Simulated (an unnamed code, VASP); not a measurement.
# Os (free-standing square Os monolayer, spacing 2.74 A) in two plane-wave programs, part 2 of 2

Wanted: the spread between two codes on one cell, functional and k mesh. The cell is taken from a series of runs on this material, whose earlier steps may have relaxed, scaled, displaced or heated it; both programs get it as it stands.

VASP 6.6.1 and the unnamed code.

So far: The starting structure; VASP: single point, PBE, DFT+U.

**3. The unnamed code: single point, PBE, DFT+U**

Level of this step: the unnamed code beside VASP: Kohn-Sham DFT, plane waves, PBE, DFT+U (unnamed code).

The unnamed code runs on its default PAW (the set named soft_2) files.

The same cell, functional, mesh and smearing now go to the unnamed code.

File input.yaml:

```yaml
crystal:
  lattice:
    - [2.69858704, 0.0, 0.0]
    - [0.0, 2.69858704, 0.0]
    - [0.0, 0.0, 14.0]
  atoms:
    - { symbol: Os, position: [0.0, 0.0, 0.5], spin: 1.0 }
magnetization:
  spin_polarized: true
kpoints:
  mp_grid: { grid: [5, 5, 1] }
hamiltonian:
  xc: pbe
  hubbard: { sites: [{ species: Os, l: d, u_eff: 1.0 }] }
scf:
  occupations: { method: fermi_dirac, width: 0.05 }
  max_iter: 120
  convergence: { dr2_threshold: 1.0e-08 }
basis:
  ecutwfc: 420.0
output:
  stress: true
```

Command:

```sh
$ dft run input.yaml --threads 1 --pin off --max-ram 2048MiB --backend cpu --events-out ev --progress --plain --runs-dir out
```

Numbers of over 12 decimals in the logs are rounded to 6 here.

Log:

```text
Warning: output.stress: scf.convergence.dr2_threshold = 1e-8 eV is looser than the 1e-10 eV advised for a printed stress (1e-10 eV for each atom of the cell: 1). What an SCF threshold leaves in a stress goes as its square root, and in the free energy as the threshold itself, and one threshold admits the most on a small cell: [figures from the program's tests cut] Set scf.convergence.dr2_threshold to 1e-10 eV or tighter. The threshold is an SCF's pass mark: one that does not reach it within its budget of iterations ends unconverged, or closes short of it on a stop that the run arms, and scf.convergence.dr2_threshold's page says what that costs each kind of run
Os: projections on atomic orbitals take those of the free atom [Kr 4d10 4f14] 5s2 5p6 5d6 6s2, of charge +0.00 (hamiltonian.pseudopotentials.projection_atoms); the dataset's partial waves leave at most 7.8e-5 of an orbital's norm unspanned inside its sphere
Engine: dft, aarch64-unknown-linux-gnu
Pseudopotentials: kind: paw
Pseudopotential: Os, paw, valence charge 16, recommended cutoff 420 eV (normal), Os.paw
Functional definition: PBE
  parameter kappa = 0.804
  parameter beta = 0.066725
  exchange = pbe_x(kappa = kappa, mu = beta*pi^2/3)
  correlation = pbe_c(beta = beta)
Crystal: 1 atoms, lattice volume = 101.953 Å³
Basis set: ecut = 420 eV, 2035 PW (Γ)
Bands: 13, of which v1, the nominal top of the filled ones, is band 8 counted from 1 (7 counted from 0)
Symmetry: 16 space group operations
Space group: P4/mmm (ITA 123), of the structure as read, at distance tolerance 4.7e-5 Å
Magnetic group: BNS 123.339 (UNI 999), of the structure as read, at distance tolerance 4.7e-5 Å
k-points: 6 of 25
Non-local potential: Os, projectors of the file, l = 0: 3, l = 1: 2, l = 2: 2, l = 3: 1
PAW form: soft (Blöchl's): semilocal exchange-correlation on the pseudo side does not see the compensation charge
PAW one-centre angular grid: Os, 590 points (default); XC on 64 Gauss nodes
Initial density: superposition of atomic densities (neutral atoms: chi_scale 0, normalization atom)
Starting moments: Σ|m| = 1 μB on 1 of 1 site
Initial wavefunctions: pseudopotential atomic-orbital guess
Functional: x = pbe(κ = 0.804, μ = 0.219515), c = pbe(β = 0.066725)
iter 1 solved again at ethr=5.16e-4 eV; its pass at ethr=3.10e-3 eV (dr2=8.25e-2 eV) is discarded
SCF iter   1: F=—  HF=-11379.913591 eV  |F-HF|=—  |Δ(HF+E_count)|=         —  Δρ=1.33e-2 (↑1.33e-2 ↓1.17e-2)  dr2=8.36e-2  dr2_m=1.11e-1  M=1.233 μB ∫|m|=1.234 μB  β_m=1.00  ethr=5.16e-4  ⟨swp⟩=1.0  Hψ=1166  notcnv=0
preconditioner: auto → none  [insulator: Δε(μ)=0.147 eV  Ē_g=7.266 eV  σ=0.050 eV  W_gap=0.61  n_scr=8 (ndim 8)  ℏωp=10.4 eV  f_vac=0.674  D(μ)=2.26/eV (n_scr^D=8)  ε∞_Penn≈3.0]
SCF iter   2: F=—  HF=-11380.045135 eV  |F-HF|=—  |Δ(HF+E_count)|=   1.32e-1  Δρ=5.21e-3 (↑5.21e-3 ↓4.90e-3)  dr2=4.40e-2  dr2_m=8.04e-3  M=1.356 μB ∫|m|=1.359 μB  β_m=1.00  ethr=5.16e-4  ⟨swp⟩=2.9  Hψ=293  notcnv=0
SCF iter   3: F=—  HF=-11380.064569 eV  |F-HF|=—  |Δ(HF+E_count)|=   1.94e-2  Δρ=1.40e-3 (↑1.19e-3 ↓1.40e-3)  dr2=4.63e-3  dr2_m=3.44e-4  M=1.331 μB ∫|m|=1.338 μB  β_m=0.30  ethr=2.75e-4  ⟨swp⟩=2.7  Hψ=361  notcnv=0  defer=1
SCF iter   4: F=—  HF=-11380.073220 eV  |F-HF|=—  |Δ(HF+E_count)|=   8.65e-3  Δρ=1.06e-3 (↑6.19e-4 ↓1.06e-3)  dr2=6.95e-4  dr2_m=3.27e-4  M=1.347 μB ∫|m|=1.354 μB  β_m=1.00  ethr=2.89e-5  ⟨swp⟩=2.5  Hψ=234  notcnv=0  defer=1
SCF iter   5: F=—  HF=-11380.078936 eV  |F-HF|=—  |Δ(HF+E_count)|=   5.72e-3  Δρ=7.23e-4 (↑2.12e-4 ↓7.23e-4)  dr2=3.17e-4  dr2_m=9.01e-5  M=1.352 μB ∫|m|=1.359 μB  β_m=1.00  ethr=4.35e-6  ⟨swp⟩=2.5  Hψ=254  notcnv=0  defer=1
SCF iter   6: F=—  HF=-11380.082013 eV  |F-HF|=—  |Δ(HF+E_count)|=   3.08e-3  Δρ=4.04e-4 (↑1.58e-4 ↓4.04e-4)  dr2=1.16e-4  dr2_m=4.58e-5  M=1.351 μB ∫|m|=1.358 μB  β_m=0.30  ethr=1.98e-6  ⟨swp⟩=2.2  Hψ=218  notcnv=0  defer=1
SCF iter   7: F=—  HF=-11380.083702 eV  |F-HF|=—  |Δ(HF+E_count)|=   1.69e-3  Δρ=5.47e-4 (↑1.94e-4 ↓5.47e-4)  dr2=1.37e-4  dr2_m=1.04e-4  M=1.340 μB ∫|m|=1.348 μB  β_m=0.30  ethr=7.23e-7  ⟨swp⟩=2.7  Hψ=263  notcnv=0  defer=1
SCF iter   8: F=—  HF=-11380.084918 eV  |F-HF|=—  |Δ(HF+E_count)|=   1.22e-3  Δρ=1.16e-3 (↑3.93e-4 ↓1.16e-3)  dr2=1.26e-3  dr2_m=1.73e-4  M=1.336 μB ∫|m|=1.343 μB  β_m=0.30  ethr=7.23e-7  ⟨swp⟩=2.0  Hψ=201  notcnv=0  defer=1
SCF iter   9: F=—  HF=-11380.085445 eV  |F-HF|=—  |Δ(HF+E_count)|=   5.27e-4  Δρ=8.53e-4 (↑2.01e-4 ↓8.53e-4)  dr2=4.29e-4  dr2_m=1.88e-4  M=1.329 μB ∫|m|=1.337 μB  β_m=0.30  ethr=7.23e-7  ⟨swp⟩=2.0  Hψ=214  notcnv=0  defer=1
[...]
spin-set hold released at iteration 24 (site moments' squared step at or under half its running peak, from the soft ceiling on): the magnetisation degrees of freedom join the quasi-Newton model from the next iteration; the mixer history was flushed
[...]
SCF 1 converged in 30 iterations: F = -11380.088318 eV  dr2 = 3.61e-10
  greatest PAW one-centre occupation: 1.000 electrons in one spin orbital (limit 2), on the Os atom at site 0 (counted from 0), in its partial waves of l = 0
Symmetry: 8 space group operations
k-points: 9 of 25
Initial density: read from a saved state, or passed on in memory by an earlier SCF of this step, an earlier step, the calling program or the single point that the run made first
Starting moments: Σ|m| = 1 μB on 1 of 1 site; this step starts from the density that it was given
[...]
preconditioner: auto → none  [insulator: Δε(μ)=0.256 eV  Ē_g=7.182 eV  σ=0.050 eV  W_gap=0.70  n_scr=8 (ndim 8)  ℏωp=10.4 eV  f_vac=0.685  D(μ)=1.30/eV (n_scr^D=6)  ε∞_Penn≈3.1]
[...]
SCF 2 converged in 7 iterations: F = -11380.088318 eV  dr2 = 1.54e-9
SCF iter   1: F=—  HF=-11379.923973 eV  |F-HF|=—  |Δ(HF+E_count)|=         —  Δρ=8.59e-3 (↑1.18e-3 ↓8.59e-3)  dr2=3.02e-2  dr2_m=1.82e-2  M=1.334 μB ∫|m|=1.341 μB  ethr=6.25e-6  ⟨swp⟩=1.0  Hψ=2088  notcnv=0
preconditioner: auto → none  [insulator: Δε(μ)=0.256 eV  Ē_g=7.169 eV  σ=0.050 eV  W_gap=0.51  n_scr=8 (ndim 8)  ℏωp=10.4 eV  f_vac=0.685  D(μ)=1.95/eV (n_scr^D=8)  ε∞_Penn≈3.1]
SCF iter   2: F=—  HF=-11380.087042 eV  |F-HF|=—  |Δ(HF+E_count)|=         —  Δρ=5.90e-4 (↑4.50e-4 ↓5.90e-4)  dr2=1.61e-4  dr2_m=1.65e-4  M=1.269 μB ∫|m|=1.279 μB  ethr=6.25e-6  ⟨swp⟩=1.0  Hψ=1389  notcnv=0
SCF iter   3: F=—  HF=-11380.088314 eV  |F-HF|=—  |Δ(HF+E_count)|=   1.27e-3  Δρ=5.14e-5 (↑3.19e-5 ↓5.14e-5)  dr2=3.75e-6  dr2_m=2.70e-7  M=1.243 μB ∫|m|=1.254 μB  ethr=1.01e-6  ⟨swp⟩=1.0  Hψ=669  notcnv=0
SCF iter   4: F=—  HF=-11380.088317 eV  |F-HF|=—  |Δ(HF+E_count)|=   2.53e-6  Δρ=4.41e-6 (↑4.01e-6 ↓4.41e-6)  dr2=3.43e-8  dr2_m=2.60e-9  M=1.242 μB ∫|m|=1.253 μB  ethr=2.35e-8  ⟨swp⟩=1.0  Hψ=675  notcnv=0
SCF iter   5: F=—  HF=-11380.088317 eV  |F-HF|=—  |Δ(HF+E_count)|=   2.07e-7  Δρ=3.02e-6 (↑3.02e-6 ↓1.76e-6)  dr2=5.68e-9  dr2_m=3.16e-9  M=1.242 μB ∫|m|=1.253 μB  ethr=6.25e-11  ⟨swp⟩=1.2  Hψ=766  notcnv=0
SCF iter   6: F=—  HF=-11380.088317 eV  |F-HF|=—  |Δ(HF+E_count)|=   2.35e-7  Δρ=2.12e-6 (↑2.12e-6 ↓2.06e-6)  dr2=4.88e-9  dr2_m=2.43e-9  M=1.242 μB ∫|m|=1.253 μB  ethr=3.55e-11  ⟨swp⟩=1.0  Hψ=902  notcnv=0
SCF iter   7: F=-11380.088318 eV  HF=-11380.088318 eV  |F-HF|=1.86e-10  |Δ(HF+E_count)|=   1.79e-7  Δρ=1.30e-6 (↑1.30e-6 ↓7.70e-7)  dr2=1.24e-9  dr2_m=5.19e-10  M=1.242 μB ∫|m|=1.253 μB  ethr=3.05e-11  ⟨swp⟩=1.0  Hψ=784  notcnv=0
iter 8 did not close the SCF: its close was put off until two iterations running show no level that it waits for move by more than its bar (scf_convergence_deferred on its scf_iter line)
SCF iter   8: F=-11380.088318 eV  HF=-11380.088318 eV  |F-HF|=1.86e-10  |Δ(HF+E_count)|=  5.46e-12  Δρ=1.30e-6 (↑1.30e-6 ↓7.68e-7)  dr2=1.23e-9  dr2_m=5.20e-10  M=1.242 μB ∫|m|=1.253 μB  ethr=7.74e-12  ⟨swp⟩=1.0  Hψ=909  notcnv=0
SCF iter   9: F=-11380.088318 eV  HF=-11380.088318 eV  |F-HF|=5.82e-11  |Δ(HF+E_count)|=   6.31e-9  Δρ=6.51e-7 (↑6.51e-7 ↓4.05e-7)  dr2=2.27e-10  dr2_m=1.90e-10  M=1.242 μB ∫|m|=1.253 μB  ethr=7.70e-12  ⟨swp⟩=1.0  Hψ=757  notcnv=0
SCF 3 converged in 9 iterations: F = -11380.088318 eV  dr2 = 2.27e-10
an SCF from another whole filling of 1 corrected shell (1 electron), with 8 of the crystal's symmetry operations given up (9 k-points in place of 6), reached no lower state that the run goes on to. This is no proof of a minimum. Whole fillings of corrected shells: 2 of 2 tried, 0 with no close
SCF converged after 30 iterations
Magnetization: 1.2422 μB (8.6211 up, 7.3789 down)
Absolute magnetization: 1.2527 μB (∫|ρ↑−ρ↓|, with the PAW one-centre terms)
Spin contamination: 0.0127 ħ² per cell (⟨S²⟩ above its minimum at these occupations)
Per-site moments (μB) at R_I (Å): [(1.008710, 1.113167154)]
Free energy (F): -11380.088318 eV
Harris-Foulkes:  -11380.088318 eV  (|F-HF|=1.89e-10)
Internal energy: -11380.064041 eV  (E = F + TS)
E sigma→0 (E₀):  -11380.076179 eV
Entropy (-TS):   -0.024277 eV (-24.277 meV/atom)
Fermi energy:    -1.123897 eV
--- Per-component energies (eV) ---
  E_band       = -478.911701
  E_kinetic    = 556.797897
  E_local      = -6872.938785  (includes V_loc(G=0)·N_el)
  E_nonlocal   = -1.820428
  E_hartree    = 3163.410247
  E_xc         = -261.773512
  E_vxc        = -277.196573  (∫ρ·V_xc dr)
  E_hubbard    = 0.956120  (on-site DFT+U / exact-exchange correction)
  E_vhub       = -1.522363  (the Hubbard potential's part of the band-sum identity)
  E_paw        = -9011.398282  (= ΣΔE_a)
  E_vpaw       = -209.051793  (= ΣTr[D̂ρ^β])
  E_aug_tail   = -0.000077  (compensation charges beyond the density's cutoff)
  E_ewald      = 1046.702778
  E_smearing   = -0.024277  (= −TS)
  E_closure    = 0.000000  (closes the sum)
  Σ components = -11380.088318   (vs F -11380.088318, Δ=0.00e0)
--- Stress (GPa, compression-positive) ---
      -10.092331      -0.000000       0.000000
       -0.000000     -10.092331       0.000000
        0.000000       0.000000      -0.000159
  P = ⅓ Tr σ = -6.7283 GPa (-67.283 kbar)
Occupation matrices written to <dir>
```

Elapsed: 35 s, on 1 thread of Arm Neoverse N1, shared host; peak memory 0.32 GiB.

**4. Comparison**

Known differences besides the potentials themselves: U acts on the PAW sphere in VASP and on atomic orbitals in the unnamed code, so only states and trends compare; the data sets hold 16 valence electrons in the unnamed code (on its default PAW (the set named soft_2) files) and 8 in VASP; the cutoff is 420 eV in the unnamed code and 520 eV in VASP; site moments are counted in spheres of each program's own size. Total energies have different zeros and are not compared.

The two programs side by side:

| quantity | unnamed code | VASP | difference |
| --- | --- | --- | --- |
| pressure (GPa) | -6.73 | -6.82 | +0.10 |
| total moment (μB) | 1.24 | 1.39 | -0.14 |
| moment on Os1 (μB) | 1.01 | 1.35 | -0.34 |

Where the cell holds vacuum, a pressure given here is an average over it and none of the material.

**5. Outcome**

| Property | Result |
| --- | --- |
| difference in total moment (single point, PBE, DFT+U) | -0.14 μB |

What this shows: The difference in total moment is -0.14 μB (single point, PBE, DFT+U). The data sets hold unlike numbers of valence electrons (16 in the unnamed code and 8 in VASP), so part of the differences may come from the potentials. How closely two codes agree says nothing of how well the functional describes the real material.

[Lines on the potential files, build, host, timing and source positions are cut from VASP's logs without a mark.]

[Logs are printed without paths, hosts, clocks, repeated set-up lines and the standing remarks that a program may print on its own settings, such as how far it seeks lower states.]

[Hosts, paths, dates, database ids (printed as entryN), source tags and the programs' standing remarks are cut or masked in the printed files.]

[VASP runs that did not converge can be left out without a line of their own.]
